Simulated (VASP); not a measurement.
These are PBEsol GGA, VASP's PBE PAW potentials (set 64) (plane waves; VASP) values and carry that method's errors.

VASP input:

### POSCAR
```
GaSb
1.0
  0.0000000000   3.0544226441   3.0544226441
  3.0544226441   0.0000000000   3.0544226441
  3.0544226441   3.0544226441   0.0000000000
Ga Sb
1 1
Direct
  0.0000000000   0.0000000000   0.0000000000
  0.2500000000   0.2500000000   0.2500000000
```

**INCAR**
```
# general
SYSTEM =GaSb
PREC   =Accurate
ENCUT  =400
LREAL  =.FALSE.
LASPH  =.TRUE.

# electronic loop
EDIFF  =1E-6
NELM   =100
ALGO   =Normal
LMAXMIX=4

# smearing
ISMEAR =1
SIGMA  =0.1

# functional
GGA    =PS

# ions
IBRION =2
NSW    =60
ISIF   =3
EDIFFG =-0.01

# output
LWAVE  =.FALSE.
LCHARG =.FALSE.
```

File KPOINTS:
```
kpoints
0
G
  9 9 9
```

POTCAR, in this order: Ga_d Sb (PBE.64 set). Program: vasp_std.

What VASP printed:

**OUTCAR**
```
 ion  position               nearest neighbor table
   1  0.000  0.000  0.000-   2 2.65   2 2.65   2 2.65   2 2.65
   2  0.250  0.250  0.250-   1 2.65   1 2.65   1 2.65   1 2.65
  LATTYP: Found a face centered cubic cell.
 ALAT       =     6.1088452882
 Subroutine PRICEL returns:
 Original cell was already a primitive cell.
 Subroutine GETGRP returns: Found 24 space group operations
The static configuration has the point symmetry T_d .
The dynamic configuration has the point symmetry T_d .
 Subroutine INISYM returns: Found 24 space group operations
 Subroutine IBZKPT returns following result:
 Found     35 irreducible k-points:

 Following reciprocal coordinates:
            Coordinates               Weight
  0.000000  0.000000  0.000000      1.000000
  0.111111  0.000000  0.000000      8.000000
  0.222222  0.000000  0.000000      8.000000
  0.333333  0.000000  0.000000      8.000000
  0.444444  0.000000  0.000000      8.000000
  0.111111  0.111111  0.000000      6.000000
  0.222222  0.111111  0.000000     24.000000
  0.333333  0.111111  0.000000     24.000000
  0.444444  0.111111  0.000000     24.000000
...
```

### OSZICAR
```
       N       E                     dE             d eps       ncg     rms          rms(c)
DAV:   1     0.691192949361E+02    0.69119E+02   -0.78586E+03   926   0.144E+03
DAV:   2    -0.330830047702E+01   -0.72428E+02   -0.69804E+02   995   0.270E+02
DAV:   3    -0.816556020639E+01   -0.48573E+01   -0.48381E+01  1180   0.670E+01
DAV:   4    -0.824857524818E+01   -0.83015E-01   -0.82994E-01   978   0.977E+00
DAV:   5    -0.825109842792E+01   -0.25232E-02   -0.25231E-02  1203   0.151E+00    0.316E+00
DAV:   6    -0.817661075264E+01    0.74488E-01   -0.98302E-02  1183   0.605E+00    0.186E+00
DAV:   7    -0.815001946428E+01    0.26591E-01   -0.51469E-02  1083   0.229E+00    0.369E-01
DAV:   8    -0.815002890867E+01   -0.94444E-05   -0.52747E-03  1191   0.106E+00    0.950E-02
DAV:   9    -0.815030080515E+01   -0.27190E-03   -0.47446E-04   991   0.193E-01    0.334E-02
DAV:  10    -0.815030242050E+01   -0.16154E-05   -0.22597E-05  1146   0.422E-02    0.794E-03
DAV:  11    -0.815031267228E+01   -0.10252E-04   -0.12331E-05   985   0.274E-02    0.353E-03
DAV:  12    -0.815031296775E+01   -0.29547E-06   -0.54134E-07   750   0.764E-03
   1 F= -.81503130E+01 E0= -.81502826E+01  d E =-.815031E+01
```

**OUTCAR**
```
------------------------ aborting loop because EDIFF is reached ----------------------------------------
  FORCE on cell =-STRESS in cart. coord.  units (eV):
  Direction    XX          YY          ZZ          XY          YZ          ZX
  --------------------------------------------------------------------------------------
  Total       -0.0041865     -0.0041865     -0.0041865     -0.0000000      0.0000000     -0.0000000
  in kB       -0.1176921     -0.1176921     -0.1176921     -0.0000000      0.0000000     -0.0000000
  external PRESSURE =      -0.1176921 kB  Pullay stress =       0.0000000 kB
  volume of cell :       56.99
      direct lattice vectors                 reciprocal lattice vectors
     0.000000000  3.054422644  3.054422644    -0.163697058  0.163697058  0.163697058
     3.054422644  0.000000000  3.054422644     0.163697058 -0.163697058  0.163697058
     3.054422644  3.054422644  0.000000000     0.163697058  0.163697058 -0.163697058
  FREE ENERGIE OF THE ION-ELECTRON SYSTEM (eV)
  ---------------------------------------------------
  free  energy   TOTEN  =        -8.1503129678 eV

  energy  without entropy=       -8.1502217216  energy(sigma->0) =       -8.15028255

 reached required accuracy - stopping structural energy minimisation
```
(Selected blocks of OUTCAR.)

### OUTCAR
```
 val. band max:        4.7987359303   @ k =   0.0000   0.0000   0.0000

 cond. band min:       5.1546370059   @ k =   0.4444   0.0000   0.0000


 Fermi energy:         4.8129700612

 k-point     1 :       0.0000    0.0000    0.0000
  band No.  band energies     occupation
      1     -10.2281      2.00000
      2     -10.2281      2.00000
      3     -10.2281      2.00000
      4     -10.1770      2.00000
      5     -10.1770      2.00000
      6      -6.7584      2.00000
      7       4.7769      1.56901
      8       4.7769      1.56896
      9       4.7769      1.56896
     10       4.7987      1.23823
     11       7.5329      0.00000
     12       7.5329      0.00000
     13       7.5329      0.00000

 k-point     2 :       0.1111    0.0000    0.0000
  band No.  band energies     occupation
      1     -10.2313      2.00000
      2     -10.2264      2.00000
      3     -10.2264      2.00000
      4     -10.1771      2.00000
      5     -10.1771      2.00000
      6      -6.6307      2.00000
      7       2.9871      2.00000
      8       4.5669      2.00275
      9       4.5669      2.00276
     10       5.7705     -0.00000
     11       7.8193      0.00000
     12       7.8193      0.00000
     13       8.0205      0.00000

 k-point     3 :       0.2222    0.0000    0.0000
  band No.  band energies     occupation
      1     -10.2402      2.00000
      2     -10.2229      2.00000
      3     -10.2229      2.00000
      4     -10.1774      2.00000
      5     -10.1774      2.00000
      6      -6.2619      2.00000
      7       1.1487      2.00000
      8       4.1639      2.00000
      9       4.1639      2.00000
     10       5.6260     -0.00000
     11       8.3115      0.00000
     12       8.3115      0.00000
     13       9.5027      0.00000

 k-point     4 :       0.3333    0.0000    0.0000
  band No.  band energies     occupation
      1     -10.2500      2.00000
      2     -10.2193      2.00000
      3     -10.2193      2.00000
...
```

Unless said otherwise, spin-orbit coupling is left out, though it shifts the bands of the heavy elements here.

The compound is GaSb in the zinc blende structure. It was relaxed first. The start is the result of an earlier pass.

The band edges that VASP prints here don't give the gap. With 18 electrons, bands 1 to 9 are the valence bands, and their top at Γ lies at 4.7769 eV. The smearing of 0.1 eV partly fills the lowest conduction state at Γ (band 10, 4.7987 eV), which VASP then lists as the valence band maximum. At this level the direct gap at Γ is almost closed, whereas real GaSb is a semiconductor.
